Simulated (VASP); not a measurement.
Calculation: PBEsol GGA, VASP's PBE PAW potentials (set 64) (plane waves; VASP).

VASP input:

POSCAR:
```
Mg2Ge
1
    0.0000000000     3.1778672936     3.1778672936
    3.1778672936     0.0000000000     3.1778672936
    3.1778672936     3.1778672936     0.0000000000
Mg Ge
2 1
Direct
  0.2500000000   0.2500000000   0.2500000000
  0.7500000000   0.7500000000   0.7500000000
  0.0000000000   0.0000000000   0.0000000000
```

**KPOINTS**
```
Automatic mesh
0
G
 6 6 6
0 0 0
```

**INCAR**
```
# general
SYSTEM  = Mg2Ge
PREC    = Accurate
ENCUT   = 500   # plane-wave cut-off (eV)
LREAL   = .False.   # projection in real space or not
LASPH   = .True.   # aspherical one-centre terms

# electronic loop
EDIFF   = 1E-6   # SCF stop (eV)
NELM    = 100   # most electronic steps
ALGO    = Normal   # blocked Davidson
LMAXMIX = 4

# smearing
ISMEAR  = 0
SIGMA   = 0.05

# functional
GGA     = PS

# ions
IBRION  = 2   # conjugate gradients
NSW     = 40   # most ionic steps
ISIF    = 3   # ions, shape and volume
EDIFFG  = -0.02
PSTRESS = 50   # kbar

# output
LWAVE   = .False.
LCHARG  = .False.
```

POTCAR, in this order: Mg Ge_d (PBE.64 set). Program: vasp_std.

What will the output report for the number of irreducible k-points (NKPTS), largest plane-wave count, number of space-group operations, FFT grid (NGX, NGY, NGZ)?

The number of irreducible k-points (NKPTS) is 16 and the largest plane-wave count is 1660. The number of space-group operations is 48 and the FFT grid (NGX, NGY, NGZ) comes out as 36 × 36 × 36.

The compound is Mg2Ge in the antifluorite structure. This run relaxes it under an external pressure of 5 GPa. Symmetry was kept, so distortions that lower it aren't found.
